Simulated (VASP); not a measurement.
# GaIr (F-43m) in VASP: a series of runs

Runs on GaIr. Level: PBEsol. Tasks: relaxation of cell and atoms.

Everything below comes from runs of VASP 6.6.1. Logs are shortened: lines on timing, memory, paths and dates and some standing lists are left out, and cuts for length are marked.

### 1 The cell of the first run

Symmetry: F-43m, No. 216, cubic system. Conventional cell: a = 5.220 Å, b = 5.220 Å, c = 5.220 Å, α = 90.00°, β = 90.00°, γ = 90.00°. Within 3.0 Å of Ga (site symmetry -43m) lie 4 Ir at 2.26 Å. Within 3.0 Å of Ir (site symmetry -43m) lie 4 Ga at 2.26 Å.

### 2 Relaxation of cell and atoms, PBEsol, target pressure 10 GPa, at which the enthalpy is minimised

INCAR reads:

```
ALGO     = Normal         # electronic algorithm
EDIFF    = 1E-7           # SCF threshold, eV
EDIFFG   = -0.03          # ionic threshold
ENCUT    = 500            # plane-wave cutoff, eV
GGA      = PS             # functional
GGA_COMPAT= F            
IBRION   = 2              # ionic algorithm
ISIF     = 3              # what is computed and relaxed
ISMEAR   = 1              # smearing method
LASPH    = T              # aspherical terms in the spheres
LCHARG   = F              # write CHGCAR
LREAL    = F              # projectors in reciprocal space
LWAVE    = F              # write WAVECAR
NELM     = 120            # most SCF steps
NELMIN   = 4            
NSW      = 50             # ionic steps
PREC     = Accurate       # precision mode
PSTRESS  = 100.0        
SIGMA    = 0.05           # smearing width, eV
```

KPOINTS reads:

```
k-points
0
Gamma
  8 8 8
```

POSCAR reads:

```
GaIr
1.0
    0.0000000000      2.6100000000      2.6100000000
    2.6100000000      0.0000000000      2.6100000000
    2.6100000000      2.6100000000      0.0000000000
Ga Ir
1 1
Direct
    0.0000000000      0.0000000000      0.0000000000
    0.2500000000      0.2500000000      0.2500000000
```

Potentials or basis: VASP PAW PBE potentials, release 64 (Ga_d, Ir).

Launch:

```sh
$ cat potpaw_PBE.64/Ga_d/POTCAR potpaw_PBE.64/Ir/POTCAR > POTCAR
$ mpirun -np 1 vasp_std > vasp.out
```

OUTCAR:

```text
EDIFF = 1E-7
   EDIFFG = -0.03
   ENCUT = 500
   GGA = PS
   IBRION = 2
   ISIF = 3
   ISMEAR = 1
   LASPH = T
   LREAL = F
   NELM = 120
   NELMIN = 4
   NSW = 50
   PREC = Accurate
   PSTRESS = 100.0

 ion  position               nearest neighbor table
   1  0.000  0.000  0.000-   2 2.26   2 2.26   2 2.26   2 2.26
   2  0.250  0.250  0.250-   1 2.26   1 2.26   1 2.26   1 2.26

  LATTYP: Found a face centered cubic cell.
 ALAT       =     5.2200000000

  Lattice vectors:

 A1 = (   0.0000000000,   2.6100000000,   2.6100000000)
 A2 = (   2.6100000000,   0.0000000000,   2.6100000000)
 A3 = (   2.6100000000,   2.6100000000,   0.0000000000)

Analysis of symmetry for initial positions (statically):
=====================================================================
 Subroutine PRICEL returns:
 Original cell was already a primitive cell.

 Routine SETGRP: Setting up the symmetry group for a
 face centered cubic supercell.

 Subroutine GETGRP returns: Found 24 space group operations
 (whereof 24 operations were pure point group operations)
 out of a pool of 48 trial point group operations.

The static configuration has the point symmetry T_d .

Analysis of symmetry for dynamics (positions and initial velocities):
=====================================================================
 Subroutine PRICEL returns:
 Original cell was already a primitive cell.

 Routine SETGRP: Setting up the symmetry group for a
 face centered cubic supercell.

 Subroutine GETGRP returns: Found 24 space group operations
 (whereof 24 operations were pure point group operations)
 out of a pool of 48 trial point group operations.

The dynamic configuration has the point symmetry T_d .

 Subroutine INISYM returns: Found 24 space group operations
 (whereof 24 operations are pure point group operations),
 and found     1 'primitive' translations

----------------------------------------------------------------------------------------

                                     Primitive cell

  volume of cell :      35.5592

  direct lattice vectors                    reciprocal lattice vectors
     0.000000000  2.610000000  2.610000000    -0.191570881  0.191570881  0.191570881
     2.610000000  0.000000000  2.610000000     0.191570881 -0.191570881  0.191570881
     2.610000000  2.610000000  0.000000000     0.191570881  0.191570881 -0.191570881

  length of vectors
     3.691097398  3.691097398  3.691097398     0.331810500  0.331810500  0.331810500

  position of ions in fractional coordinates (direct lattice)
     0.000000000  0.000000000  0.000000000
     0.250000000  0.250000000  0.250000000

  ion indices of the primitive-cell ions
   primitive index   ion index
                 1           1
                 2           2

----------------------------------------------------------------------------------------

 KPOINTS: k-points

Automatic generation of k-mesh.
 Grid dimensions read from file:
 generate k-points for:    8    8    8

 Generating k-lattice:

  Cartesian coordinates                     Fractional coordinates (reciprocal lattice)
    -0.023946360  0.023946360  0.023946360     0.125000000  0.000000000  0.000000000
     0.023946360 -0.023946360  0.023946360     0.000000000  0.125000000  0.000000000
     0.023946360  0.023946360 -0.023946360     0.000000000  0.000000000  0.125000000

  Length of vectors
     0.041476312  0.041476312  0.041476312

  Shift w.r.t. Gamma in fractional coordinates (k-lattice)
     0.000000000  0.000000000  0.000000000

 Subroutine IBZKPT returns following result:
 ===========================================

 Found     29 irreducible k-points:

 Following reciprocal coordinates:
            Coordinates               Weight
  0.000000  0.000000  0.000000      1.000000
  0.125000  0.000000  0.000000      8.000000
  0.250000  0.000000  0.000000      8.000000
  0.375000  0.000000  0.000000      8.000000
  0.500000  0.000000  0.000000      4.000000
  0.125000  0.125000  0.000000      6.000000
[... 16 lines left out ...]
  0.500000  0.250000  0.125000     48.000000
 -0.375000  0.250000  0.125000     24.000000
 [... further k-points ...]
   k-points           NKPTS =     29   k-points in BZ     NKDIM =     29   number of bands    NBANDS=     15
   number of dos      NEDOS =    301   number of ions     NIONS =      2
   total plane-waves  NPLWV =  21952
   dimension x,y,z NGX =    28 NGY =   28 NGZ =   28
   dimension x,y,z NGXF=    56 NGYF=   56 NGZF=   56
   ions per type =               1   1
   NGX,Y,Z   is equivalent  to a cutoff of  12.61, 12.61, 12.61 a.u.
   NGXF,Y,Z  is equivalent  to a cutoff of  25.22, 25.22, 25.22 a.u.
 SYSTEM =  unknown system
   PREC   = accura    normal or accurate (medium, high low for compatibility)
   ISTART =      0    job   : 0-new  1-cont  2-samecut
   ICHARG =      2    charge: 1-file 2-atom 10-const
   ISPIN  =      1    spin polarized calculation?
   LNONCOLLINEAR =      F non collinear calculations
   LSORBIT =      F    spin-orbit coupling
   LASPH  =      T    aspherical Exc in radial PAW
   ENCUT  =  500.0 eV  36.75 Ry    6.06 a.u.   6.73  6.73  6.73*2*pi/ulx,y,z
   NELM   =    120;   NELMIN=  4; NELMDL= -5     # of ELM steps
   EDIFF  = 0.1E-06   stopping-criterion for ELM
   LREAL  =      F    real-space projection
   EDIFFG = -.3E-01   stopping-criterion for IOM
   NSW    =     50    number of steps for IOM
   IBRION =      2    ionic relax: 0-MD 1-quasi-New 2-CG
   NFREE  =      1    steps in history (QN), initial steepest desc. (CG)
   ISIF   =      3    stress and relaxation
   ISYM   =      2    0-nonsym 1-usesym 2-fastsym
   POTIM  = 0.5000    time-step for ionic-motion
   TEBEG  =    0.0;   TEEND  =   0.0 temperature during run
   PSTRESS=  100.0 pullay stress
   NELECT =      22.0000    total number of electrons
   NUPDOWN=      -1.0000    fix difference up-down
   EMIN   =  10.00;   EMAX   =-10.00  energy-range for DOS
   EFERMI =   0.00;   METHOD = LEGACY
   ISMEAR =     1;   SIGMA  =   0.05  broadening in eV -4-tet -1-fermi 0-gaus
   EFERMI_NEDOS =   21; number of points for ismear=-14 and -15
   IALGO  =     38    algorithm
   IMIX   =      4    mixing-type and parameters
     AMIX     =   0.40;   BMIX     =  1.00
     AMIX_MAG =   1.60;   BMIX_MAG =  1.00
  volume/ion in A,a.u.               =      17.78       119.98
  Fermi-wavevector in a.u.,A,eV,Ry     =   1.394971  2.636113 26.476182  1.945944
  Thomas-Fermi vector in A             =   2.518468
   LORBIT       =      0    0 simple, 1 ext, 2 COOP (PROOUT), +10 PAW based schemes
   GGA     = PS    functional components
   LHFCALC =     F    Hartree Fock is set to
   AEXX    =    0.0000 exact exchange contribution
   IVDW    =     0    specifies the selected vdW correction
   LEPSILON=     F    determine dielectric tensor
   LRPA    =     F    only Hartree local field effects (RPA)
 conjugate gradient relaxation of ions
 non-spin polarized calculation
 Methfessel and Paxton  Order N= 1 SIGMA  =   0.05
  energy-cutoff  :      500.00
  volume of cell :       35.56
 maximum number of plane-waves:       934
   NGX = 13   NGY = 13   NGZ = 13

--------------------------------------- Ionic step        1  -------------------------------------------

 number of electron      22.0000012 magnetization

 Free energy of the ion-electron system (eV)
  ---------------------------------------------------
  ext. energy  EPLUGINS =         0.00000000
  ---------------------------------------------------
  free energy    TOTEN  =       -11.31150478 eV

  energy without entropy =      -11.31173175  energy(sigma->0) =      -11.31158043

------------------------ aborting loop because EDIFF is reached ----------------------------------------

  FORCE on cell =-STRESS in cart. coord.  units (eV):
  Direction    XX          YY          ZZ          XY          YZ          ZX
  --------------------------------------------------------------------------------------
  -------------------------------------------------------------------------------------
  Total        5.9176323      5.9176323      5.9176323      0.0000000     -0.0000000      0.0000000
  in kB      266.6287903    266.6287903    266.6287903      0.0000000     -0.0000000      0.0000000
  external PRESSURE =     166.6287903 kB  Pullay stress =     100.0000000 kB
[... 23 lines left out ...]
  enthalpy is  TOTEN    =        -9.0920774171 eV   P V=        2.2194273589

--------------------------------------- Ionic step        2  -------------------------------------------

 number of electron      21.9999993 magnetization

 E-fermi :   2.6520     XC(G=0): -10.3951

 val. band max:        2.6282943954   @ k =  -0.3750   0.5000   0.1250
 cond. band min:       2.6583462632   @ k =   0.5000   0.0000   0.0000
 fundamental gap:      0.0300518678
 Fermi energy:         2.6520476342

 k-point     1 :       0.0000    0.0000    0.0000
  band No.  band energies     occupation
      1     -10.8098      2.00000
      2     -10.8098      2.00000
      3     -10.8098      2.00000
      4     -10.7740      2.00000
      5     -10.7740      2.00000
      6      -5.1545      2.00000
      7       0.5863      2.00000
      8       0.5863      2.00000
      9       0.5863      2.00000
     10       2.0707      2.00000
     11       2.0707      2.00000
     12       9.9094      0.00000
     13      11.5960      0.00000
     14      11.5960      0.00000
     15      11.5960      0.00000
[... 487 lines left out ...]
  enthalpy is  TOTEN    =        -9.2504238695 eV   P V=        2.4374210151

--------------------------------------- Ionic step        4  -------------------------------------------

 number of electron      21.9999994 magnetization

 Free energy of the ion-electron system (eV)
  ---------------------------------------------------
  ext. energy  EPLUGINS =         0.00000000
  ---------------------------------------------------
  free energy    TOTEN  =       -11.67869437 eV

  energy without entropy =      -11.67803939  energy(sigma->0) =      -11.67847604

 E-fermi :   4.1935     XC(G=0): -11.2514

 val. band max:        4.1928270469   @ k =  -0.3750   0.5000   0.1250
 cond. band min:       4.2083016625   @ k =  -0.3750   0.5000   0.1250
 fundamental gap:      0.0154746156
 Fermi energy:         4.1934912738

 k-point     1 :       0.0000    0.0000    0.0000
  band No.  band energies     occupation
      1      -9.4459      2.00000
      2      -9.4459      2.00000
      3      -9.4459      2.00000
      4      -9.4075      2.00000
      5      -9.4075      2.00000
      6      -4.6598      2.00000
      7       1.5148      2.00000
      8       1.5148      2.00000
      9       1.5148      2.00000
     10       3.3284      2.00000
     11       3.3284      2.00000
     12      12.4552      0.00000
     13      14.1495      0.00000
     14      14.1495      0.00000
     15      14.1495      0.00000
[... 443 lines left out ...]
  FREE ENERGIE OF THE ION-ELECTRON SYSTEM (eV)
  ---------------------------------------------------
  free  energy   TOTEN  =       -11.6786943683 eV

  energy  without entropy=      -11.6780393857  energy(sigma->0) =      -11.67847604

  enthalpy is  TOTEN    =        -9.2507984975 eV   P V=        2.4278958707

 reached required accuracy - stopping structural energy minimisation
```

Wall time 40 s (1 thread of Intel Xeon Platinum 8559C (Emerald Rapids), shared host); peak memory 0.17 GiB.

What came out:

- Free energy: -11.6787 eV
- Relaxed volume: 19.45 Å³/atom
- Relaxed cell: a = 3.803 Å, b = 3.803 Å, c = 3.803 Å, α = 60.00°, β = 60.00°, γ = 60.00°
- Space group after relaxing (to 0.1 Å): F-43m (No. 216)
- Energy change on relaxing (the run minimises the enthalpy): -183.6 meV/atom
- Ionic steps: 4
- Pressure after relaxing: 10.0 GPa
- Band gap on the k mesh: zero (bands 11 and 12 overlap by 0.01 eV)

Step by step:
| step | energy change (eV) | largest force (eV/Å) | pressure (GPa) | volume (Å³) |
| --- | --- | --- | --- | --- |
| 1 | 0.0000 | 0.0000 | 26.66 | 35.56 |
| 2 | -0.3421 | 0.0000 | -8.21 | 45.95 |
| 3 | -0.3763 | 0.0000 | 9.33 | 39.05 |
| 4 | -0.3672 | 0.0000 | 9.95 | 38.90 |

Final structure:
```cif
data_structure
_symmetry_space_group_name_H-M 'P 1'
_symmetry_Int_Tables_number 1
_cell_length_a 3.8032
_cell_length_b 3.8032
_cell_length_c 3.8032
_cell_angle_alpha 60.000
_cell_angle_beta 60.000
_cell_angle_gamma 60.000
_cell_volume 38.90
loop_
_atom_site_label
_atom_site_type_symbol
_atom_site_fract_x
_atom_site_fract_y
_atom_site_fract_z
_atom_site_occupancy
Ga1 Ga 0.00000 0.00000 0.00000 1
Ir1 Ir 0.25000 0.25000 0.25000 1
```

Caveat: the cell is relaxed towards a set pressure, so the run minimises the enthalpy, not the energy; the PAW data sets were made with another functional, which shifts forces and pressure a little; spin-orbit coupling is left out, which moves the levels of the heavy elements.

### 3 Relaxation of cell and atoms, PBEsol, target pressure 20 GPa, at which the enthalpy is minimised

INCAR reads:

```
ALGO = Normal ; EDIFF = 1E-7
EDIFFG = -0.03 ; ENCUT = 500
GGA = PS ; GGA_COMPAT = False
IBRION = 2 ; ISIF = 3
ISMEAR = 1 ; LASPH = True
LCHARG = False ; LREAL = False
LWAVE = False ; NELM = 120
NELMIN = 4 ; NSW = 50
PREC = Accurate ; PSTRESS = 200.0
SIGMA = 0.05
```

KPOINTS is that of step 2.

POSCAR is that of step 2.

Potentials or basis: VASP PAW PBE potentials, release 64 (Ga_d, Ir).

Launch:

```sh
$ cat potpaw_PBE.64/Ga_d/POTCAR potpaw_PBE.64/Ir/POTCAR > POTCAR
$ mpirun -np 1 vasp_std > vasp.out
```

It took 34 s on 1 thread of Intel Xeon Platinum 8559C (Emerald Rapids), shared host; peak memory 0.17 GiB.

The run converged. Its results:

- Free energy: -11.4806 eV
- Relaxed volume: 18.36 Å³/atom
- Relaxed cell: a = 3.731 Å, b = 3.731 Å, c = 3.731 Å, α = 60.00°, β = 60.00°, γ = 60.00°
- Space group after relaxing (to 0.1 Å): F-43m (No. 216)
- Energy change on relaxing (the run minimises the enthalpy): -84.6 meV/atom
- Ionic steps: 3
- Pressure after relaxing: 19.9 GPa

Step by step:
```tsv
step	energy change (eV)	largest force (eV/Å)	pressure (GPa)	volume (Å³)
1	0.0000	0.0000	26.66	35.56
2	-0.4001	0.0000	7.70	39.50
3	-0.1691	0.0000	19.85	36.73
```

Final structure:
```
Ga Ir
1.0
     0.00000    2.63833    2.63833
     2.63833    0.00000    2.63833
     2.63833    2.63833    0.00000
Ga Ir
1 1
Direct
  0.00000 0.00000 0.00000
  0.25000 0.25000 0.25000
```

Levels at points of the mesh, in eV from the Fermi level:
```tsv
k point	band 8	band 9	band 10	band 11	band 12	band 13	band 14	band 15
(0.00, 0.00, 0.00)	-2.90	-2.90	-0.96	-0.96	8.60	10.24	10.24	10.24
(0.50, 0.00, 0.00)	-2.55	-2.55	-0.65	-0.65	0.01	6.67	6.67	8.53
(0.50, 0.50, 0.00)	-1.04	-0.97	-0.97	-0.61	0.50	2.72	2.72	9.07
```

Caveat: the cell is relaxed towards a set pressure, so the run minimises the enthalpy, not the energy; the PAW data sets were made with another functional, which shifts forces and pressure a little; spin-orbit coupling is left out, which moves the levels of the heavy elements.
